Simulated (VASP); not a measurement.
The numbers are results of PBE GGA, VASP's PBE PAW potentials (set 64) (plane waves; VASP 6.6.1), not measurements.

VASP ran on this input.

**KPOINTS**
```
Regular mesh
0
gamma
  1 1 1
0 0 0
```

INCAR:
```
SYSTEM = Ga108As108H
PREC = Normal; ENCUT = 400; LREAL = Auto
LASPH = .TRUE.; ISYM = 0
EDIFF = 1E-6; NELM = 100; NELMIN = 4
ALGO = Fast; LMAXMIX = 4
ISMEAR = 0; SIGMA = 0.05
GGA = PE
ISPIN = 2; MAGMOM = 217*0.0046; NUPDOWN = 1
LWAVE = .FALSE.; LCHARG = .FALSE.; LORBIT = 11
LHYPERFINE = .TRUE.
```

POSCAR:
```
Ga108As108H
1
   17.2833156318     0.0000000000     0.0000000000
    0.0000000000    17.2833156318     0.0000000000
    0.0000000000     0.0000000000    17.2833156318
Ga As H
108 108 1
Direct
  0.6665100914   0.9996732705   0.9997972991
  0.8333191838   0.1666107705   0.9998261411
  0.8333823815   0.9998002256   0.1667667048
  0.3331266389   0.0000771730   0.0000564818
  0.4999239746   0.1666304661   0.0000009630
  0.6660158621   0.3322640918   0.9991215279
  0.8334628106   0.5000575527   0.9993292234
  0.5000480227   0.0000202130   0.1666668243
  0.6663988651   0.1666198452   0.1669048237
  0.8337330125   0.3325731252   0.1663841826
  0.6665654009   0.0000425219   0.3335789081
  0.8332696441   0.1667385254   0.3331456745
  0.8333499173   0.0002128019   0.5002733192
  0.0000616189   0.0001485306   0.0000722099
  0.1667421435   0.1666869641   0.9999981986
  0.3332832163   0.3335393845   0.9999132441
  0.4997104248   0.4999464545   0.9995247219
  0.6665654080   0.6670859239   0.9995757789
  0.8333701636   0.8335899283   0.0000081411
  0.1665018685   0.9997426162   0.1665516440
  0.3329479092   0.1663802394   0.1665150551
  0.4995875154   0.3331254344   0.1662281765
  0.6644886961   0.4973648313   0.1626550587
  0.8343068126   0.6674824133   0.1657127972
  0.3331723358   0.9999827390   0.3335922499
  0.4989876056   0.1658810107   0.3327584950
  0.6652231684   0.3331595268   0.3332721638
  0.8374714371   0.4976939622   0.3360876301
  0.4998313849   0.9998477854   0.5003076111
  0.6669988610   0.1667164086   0.4999893042
  0.8332024733   0.3327209995   0.4999471241
  0.6667752325   0.9996894516   0.6667645946
  0.8333398178   0.1662325080   0.6671367396
  0.8331298982   0.9998216270   0.8333004910
  0.0003676115   0.3332260323   0.9994462325
  0.1668545546   0.4999400101   0.9998685148
  0.3332751387   0.6665529421   0.0000054711
  0.4999836886   0.8334328964   0.9999431766
  0.0001411400   0.1665230380   0.1667001490
  0.1664840496   0.3331794318   0.1665354894
  0.3329407283   0.4997384026   0.1658216900
  0.4988168421   0.6659583651   0.1665664773
  0.6665853341   0.8337998564   0.1668404590
  0.9999786577   0.9999555723   0.3336276181
  0.1665004754   0.1665486384   0.3335539593
  0.3334345391   0.3332159225   0.3331112563
  0.4995023499   0.5007134201   0.3329239063
  0.6656615572   0.6684134974   0.3322726211
  0.8333895234   0.8336536670   0.3336797283
  0.1666601327   0.0000739760   0.4999401499
  0.3329547240   0.1663023768   0.5001006840
  0.5000443360   0.3330826029   0.5002932905
  0.6686826211   0.5013607243   0.4995691311
  0.8332373627   0.6671536351   0.5003266371
  0.3333689127   0.0000051467   0.6667241273
  0.4999067765   0.1664895492   0.6670732062
  0.6668315521   0.3334024877   0.6666060748
  0.8340858907   0.4994798699   0.6671241093
  0.5000427390   0.0000358213   0.8333023887
  0.6666613972   0.1663537392   0.8332324844
  0.8334099561   0.3334180686   0.8331698655
  0.9999700270   0.6669462419   0.0000569816
  0.1668058402   0.8335342203   0.9999570521
  0.0002146425   0.4998165914   0.1667547010
  0.1668977171   0.6665503235   0.1666132674
  0.3329267338   0.8334183820   0.1664508289
  0.0005622906   0.3328240700   0.3336877307
  0.1666966956   0.5000936748   0.3334359054
  0.3331249651   0.6676494665   0.3344598975
  0.4995468581   0.8329990372   0.3337874256
  0.0001258586   0.1665711352   0.5000768524
  0.1665503606   0.3330339970   0.5003362267
  0.3334935305   0.5005757879   0.5004002632
  0.5001646818   0.6653280886   0.5003489304
  0.6662806763   0.8331773036   0.4998147766
  0.9999660384   0.0000883570   0.6665565770
  0.1667203622   0.1668229478   0.6666510303
  0.3331481735   0.3334483730   0.6668371504
  0.5000338662   0.5001121894   0.6668006358
  0.6659243406   0.6673951521   0.6670956006
  0.8332753397   0.8331411435   0.6667479982
  0.1665865713   0.0001088760   0.8333164277
  0.3334049620   0.1668456799   0.8332850482
  0.4996949406   0.3332155534   0.8333663169
  0.6666070190   0.5001176767   0.8330698947
  0.8332970797   0.6665951143   0.8329122338
  0.0001225661   0.8337215247   0.1663887258
  0.0008785279   0.6670196358   0.3330927427
  0.1669142088   0.8335797435   0.3334692703
  0.0005956041   0.4998841027   0.5003661474
  0.1667299209   0.6666167138   0.5001792358
  0.3329722984   0.8335483260   0.5001692961
  0.0003567596   0.3332859767   0.6670100427
  0.1666655418   0.5002132147   0.6669568690
  0.3329513334   0.6669015543   0.6670131519
  0.5000340059   0.8333030478   0.6666816204
  0.0000370333   0.1667923441   0.8333796599
  0.1667804852   0.3334448729   0.8333375526
  0.3330023056   0.5002703321   0.8334493887
  0.4999238568   0.6668829346   0.8332223903
  0.6663184699   0.8333858286   0.8332783105
  0.0000885176   0.8332510272   0.5002233582
  0.0000463756   0.6668198535   0.6670040206
  0.1667052058   0.8334355279   0.6667962419
  0.0000562297   0.5000939445   0.8330712939
  0.1665109331   0.6668772776   0.8333915595
  0.3333223943   0.8334000887   0.8332286089
  0.9999293565   0.8334302671   0.8333423009
  0.7501167561   0.0833547607   0.0834340405
  0.9165574429   0.2497337996   0.0832684734
  0.9168050287   0.0832354958   0.2500675713
  0.4165658058   0.0834006020   0.0834025093
  0.5838943424   0.2498758447   0.0831261570
  0.7518556967   0.4152038502   0.0815913243
  0.9164183781   0.5829420596   0.0838815062
  0.5833236171   0.0832406208   0.2497981233
  0.7489817156   0.2503171323   0.2508215528
  0.9171700503   0.4158854356   0.2496012337
  0.7505355563   0.0831605658   0.4167606002
  0.9166485211   0.2498505355   0.4164407537
  0.9165989727   0.0833233719   0.5837804885
  0.0832423983   0.0832664292   0.0834156492
  0.2499949596   0.2499233322   0.0836184176
  0.4163268729   0.4175831537   0.0830398878
  0.5834162033   0.5839104119   0.0827609386
  0.7492839518   0.7497001633   0.0843590939
  0.9165944962   0.9166456178   0.0834684808
  0.2501029300   0.0832984573   0.2496320632
  0.4166561751   0.2504439346   0.2495131668
  0.5828681943   0.4168073586   0.2496154481
  0.7432409137   0.5731133438   0.2568765426
  0.9161844013   0.7496630917   0.2507986071
  0.4161476923   0.0829399251   0.4172223162
  0.5823076216   0.2494849739   0.4174527275
  0.7498320919   0.4166636053   0.4173268484
  0.9180652968   0.5843798772   0.4184992999
  0.5832396245   0.0837711271   0.5835555654
  0.7496675890   0.2497366497   0.5836103609
  0.9162968982   0.4163411472   0.5829790811
  0.7497990675   0.0828697451   0.7504221200
  0.9166160278   0.2500412810   0.7500860377
  0.9166859017   0.0831574173   0.9166178790
  0.0835378985   0.4169501528   0.0833115973
  0.2498350220   0.5834465246   0.0833067057
  0.4165391162   0.7504456476   0.0836388036
  0.5832503269   0.9170643930   0.0832852446
  0.0835677140   0.2497295028   0.2500516880
  0.2497593297   0.4163988297   0.2500968336
  0.4172560853   0.5830816676   0.2508968262
  0.5829541253   0.7503237273   0.2497265569
  0.7502415089   0.9169833929   0.2501909037
  0.0831771845   0.0834135827   0.4169633273
  0.2498606369   0.2498122543   0.4167460141
  0.4157066052   0.4158552720   0.4175742453
  0.5835073284   0.5835741028   0.4160578822
  0.7501275913   0.7496482606   0.4161115303
  0.9168338170   0.9164832049   0.4168575189
  0.2497280881   0.0831460683   0.5836056229
  0.4164708011   0.2497707577   0.5841540657
  0.5828194811   0.4163965357   0.5837132835
  0.7496310981   0.5833381852   0.5833481089
  0.9164693489   0.7503910306   0.5835975134
  0.4163120389   0.0832697894   0.7503837121
  0.5830644004   0.2503226862   0.7503087634
  0.7499498275   0.4168236344   0.7504066598
  0.9167687154   0.5834746791   0.7502790019
  0.5831611378   0.0833936901   0.9172737423
  0.7501747631   0.2492230957   0.9162952093
  0.9172439053   0.4166168873   0.9166856048
  0.0831377127   0.7500354109   0.0834799090
  0.2493895848   0.9169647675   0.0834496753
  0.0837586709   0.5831283003   0.2497725043
  0.2497166149   0.7508793088   0.2502641992
  0.4166454892   0.9166108370   0.2503837184
  0.0836482986   0.4164429142   0.4168253892
  0.2497096229   0.5838271732   0.4169655106
  0.4164762518   0.7497582155   0.4167333095
  0.5837891993   0.9164835181   0.4167131678
  0.0831702537   0.2499536074   0.5837351306
  0.2498922337   0.4167641572   0.5837511960
  0.4166752410   0.5833431373   0.5835085863
  0.5834087180   0.7501816954   0.5833636384
  0.7497575819   0.9167894293   0.5834243899
  0.0831879404   0.0832326846   0.7501459798
  0.2500039391   0.2499869195   0.7499847973
  0.4164499621   0.4164958517   0.7502536493
  0.5829759765   0.5837421395   0.7504379477
  0.7500025796   0.7504293152   0.7503087372
  0.9165514059   0.9168204676   0.7503625376
  0.2498235986   0.0833117854   0.9168046341
  0.4162921798   0.2497169547   0.9171399150
  0.5832189412   0.4163188597   0.9164710281
  0.7499013605   0.5833892368   0.9166199582
  0.9162307449   0.7501987470   0.9173689973
  0.0828443154   0.9163308250   0.2502881149
  0.0830535739   0.7499866305   0.4166476060
  0.2498604586   0.9168957217   0.4168140640
  0.0835616650   0.5832222779   0.5839035012
  0.2494873090   0.7505276929   0.5837814558
  0.4165569141   0.9170251135   0.5837404804
  0.0830828722   0.4166600857   0.7501918415
  0.2497681613   0.5838860565   0.7503202120
  0.4165716799   0.7506894964   0.7505519299
  0.5828617961   0.9172854518   0.7501356249
  0.0835375239   0.2498002469   0.9164741105
  0.2498756703   0.4167059792   0.9167306220
  0.4164756868   0.5831827951   0.9167251716
  0.5831276000   0.7504115882   0.9167780130
  0.7493617390   0.9162966582   0.9172061076
  0.0828857313   0.9164586485   0.5838143279
  0.0829421077   0.7503606883   0.7505501141
  0.2497496812   0.9166228188   0.7506039047
  0.0831289333   0.5841214143   0.9170825338
  0.2499388499   0.7498615255   0.9173413423
  0.4162292544   0.9166427025   0.9171238467
  0.0831707702   0.9167869943   0.9168455228
  0.6894586285   0.5114769468   0.3111272732
```

POTCAR, in this order: Ga As H (PBE.64 set). Program: vasp_gam. Read from the step before: WAVECAR.

The run wrote:

File OSZICAR:
```
       N       E                     dE             d eps       ncg     rms          rms(c)
DAV:   1    -0.893564980392E+03   -0.89356E+03   -0.19417E-05  3072   0.585E-03    0.485E-03
RMM:   2    -0.893564977964E+03    0.24276E-05   -0.83758E-06  1938   0.235E-03    0.260E-03
RMM:   3    -0.893564977999E+03   -0.34772E-07   -0.17342E-06  1807   0.113E-03    0.119E-03
RMM:   4    -0.893564978022E+03   -0.22927E-07   -0.48390E-07  1580   0.535E-04
   1 F= -.89356498E+03 E0= -.89356032E+03  d E =-.931651E-02  mag=     1.0000
```

File OUTCAR:
```
------------------------ aborting loop because EDIFF is reached ----------------------------------------
  FORCE on cell =-STRESS in cart. coord.  units (eV):
  Direction    XX          YY          ZZ          XY          YZ          ZX
  --------------------------------------------------------------------------------------
  Total        3.4953835      3.1868616      3.9259830     -3.8271579      2.3612357      1.0952550
  in kB        1.0847365      0.9889916      1.2183661     -1.1876973      0.7327718      0.3398949
  external PRESSURE =       1.0973647 kB  Pullay stress =       0.0000000 kB
  volume of cell :     5162.75
      direct lattice vectors                 reciprocal lattice vectors
    17.283315632  0.000000000  0.000000000     0.057859269  0.000000000  0.000000000
     0.000000000 17.283315632  0.000000000     0.000000000  0.057859269  0.000000000
     0.000000000  0.000000000 17.283315632     0.000000000  0.000000000  0.057859269
  FREE ENERGIE OF THE ION-ELECTRON SYSTEM (eV)
  ---------------------------------------------------
  free  energy   TOTEN  =      -893.5649780217 eV

  energy  without entropy=     -893.5556615100  energy(sigma->0) =     -893.56031977

 total charge

# of ion       s       p       d       tot
------------------------------------------
    1        1.082   1.129   0.124   2.335
    2        1.082   1.126   0.124   2.332
    3        1.082   1.126   0.124   2.332
    4        1.082   1.124   0.124   2.330
    5        1.083   1.126   0.124   2.332
    6        1.082   1.125   0.124   2.331
    7        1.082   1.129   0.124   2.336
    8        1.082   1.123   0.123   2.329
    9        1.082   1.124   0.124   2.330
   10        1.082   1.124   0.124   2.329
   11        1.082   1.121   0.123   2.327
   12        1.082   1.122   0.123   2.327
   13        1.082   1.122   0.123   2.328
   14        1.083   1.123   0.124   2.329
   15        1.082   1.123   0.123   2.328
   16        1.083   1.121   0.123   2.327
   17        1.082   1.123   0.124   2.329
   18        1.082   1.127   0.124   2.333
   19        1.087   1.114   0.122   2.323
   20        1.083   1.122   0.123   2.329
   21        1.083   1.126   0.124   2.334
   22        1.084   1.120   0.122   2.326
   23        1.092   1.118   0.127   2.338
   24        1.130   1.002   0.106   2.238
   25        1.082   1.124   0.124   2.330
   26        1.082   1.115   0.122   2.318
   27        1.083   1.115   0.122   2.319
   28        1.093   1.115   0.127   2.335
   29        1.082   1.119   0.123   2.323
   30        1.082   1.123   0.123   2.328
   31        1.084   1.124   0.123   2.332
   32        1.082   1.124   0.124   2.330
   33        1.083   1.120   0.123   2.326
   34        1.083   1.121   0.123   2.327
   35        1.082   1.120   0.123   2.325
   36        1.082   1.124   0.124   2.329
   37        1.082   1.124   0.124   2.329
   38        1.082   1.125   0.124   2.330
   39        1.082   1.124   0.124   2.329
   40        1.082   1.124   0.124   2.330
   41        1.082   1.118   0.122   2.323
   42        1.082   1.120   0.123   2.325
   43        1.082   1.125   0.124   2.331
   44        1.082   1.124   0.124   2.330
   45        1.082   1.122   0.123   2.327
   46        1.082   1.124   0.124   2.330
   47        1.083   1.121   0.123   2.327
   48        1.089   1.127   0.126   2.342
   49        1.082   1.129   0.124   2.335
   50        1.082   1.121   0.123   2.326
   51        1.082   1.121   0.123   2.326
   52        1.082   1.128   0.124   2.334
   53        1.083   1.121   0.123   2.327
   54        1.082   1.124   0.124   2.330
   55        1.082   1.123   0.123   2.329
   56        1.082   1.124   0.124   2.330
   57        1.082   1.121   0.123   2.326
   58        1.082   1.117   0.122   2.321
   59        1.082   1.122   0.123   2.328
   60        1.082   1.123   0.123   2.329
   61        1.082   1.121   0.123   2.326
   62        1.087   1.117   0.123   2.327
   63        1.083   1.123   0.124   2.329
   64        1.082   1.127   0.124   2.333
   65        1.082   1.122   0.123   2.327
   66        1.082   1.123   0.124   2.328
   67        1.082   1.123   0.124   2.329
   68        1.082   1.121   0.123   2.327
   69        1.082   1.121   0.123   2.326
   70        1.082   1.121   0.123   2.327
   71        1.083   1.121   0.123   2.326
   72        1.082   1.121   0.123   2.326
   73        1.082   1.122   0.123   2.328
   74        1.083   1.120   0.122   2.326
   75        1.082   1.121   0.123   2.326
   76        1.082   1.126   0.124   2.332
   77        1.082   1.124   0.123   2.329
   78        1.082   1.127   0.124   2.333
   79        1.082   1.121   0.123   2.326
   80        1.082   1.120   0.123   2.324
   81        1.082   1.124   0.124   2.330
   82        1.083   1.125   0.124   2.331
   83        1.082   1.124   0.124   2.330
   84        1.082   1.125   0.124   2.331
   85        1.082   1.122   0.123   2.328
   86        1.082   1.122   0.123   2.327
   87        1.087   1.114   0.122   2.323
   88        1.082   1.127   0.124   2.333
...
```
(Selected blocks of OUTCAR.)

File OUTCAR:
```
 val. band max:        2.4525300262   @ k =   0.0000   0.0000   0.0000

 cond. band min:       2.4621743194   @ k =   0.0000   0.0000   0.0000


 Fermi energy:         2.5160807695

 spin component 1

 k-point     1 :       0.0000    0.0000    0.0000
  band No.  band energies     occupation
      1     -10.0538      1.00000
      2      -9.8250      1.00000
      3      -9.6490      1.00000
      4      -9.6405      1.00000
      5      -9.6369      1.00000
      6      -9.6279      1.00000
      7      -9.6262      1.00000
      8      -9.4645      1.00000
      9      -9.3242      1.00000
     10      -9.3139      1.00000
     11      -9.3130      1.00000
     12      -9.3042      1.00000
     13      -9.3015      1.00000
     14      -9.2988      1.00000
     15      -9.2950      1.00000
     16      -9.2940      1.00000
     17      -9.2909      1.00000
     18      -9.2897      1.00000
     19      -9.2884      1.00000
     20      -9.1024      1.00000
     21      -9.0295      1.00000
     22      -9.0275      1.00000
     23      -9.0258      1.00000
     24      -9.0212      1.00000
     25      -9.0190      1.00000
     26      -9.0174      1.00000
     27      -9.0096      1.00000
     28      -8.8260      1.00000
     29      -8.6638      1.00000
     30      -8.6622      1.00000
     31      -8.6552      1.00000
     32      -8.6522      1.00000
     33      -8.6511      1.00000
     34      -8.6008      1.00000
     35      -8.5014      1.00000
     36      -8.4970      1.00000
     37      -8.4865      1.00000
     38      -8.4683      1.00000
     39      -8.4652      1.00000
     40      -8.4629      1.00000
     41      -8.4575      1.00000
     42      -8.4560      1.00000
     43      -8.4518      1.00000
     44      -8.4483      1.00000
     45      -8.4475      1.00000
     46      -8.4457      1.00000
     47      -8.4447      1.00000
     48      -8.4430      1.00000
     49      -8.4419      1.00000
...
```

This is a single-point run: the atoms were held fixed, and the electronic steps converged.  The supercell is sampled at Γ alone, which is coarse: total energies, pressure and levels can be off, energies of defects by several tenths of an eV.

The cell is a supercell with a defect, built from GaAs (zinc blende): H_i.
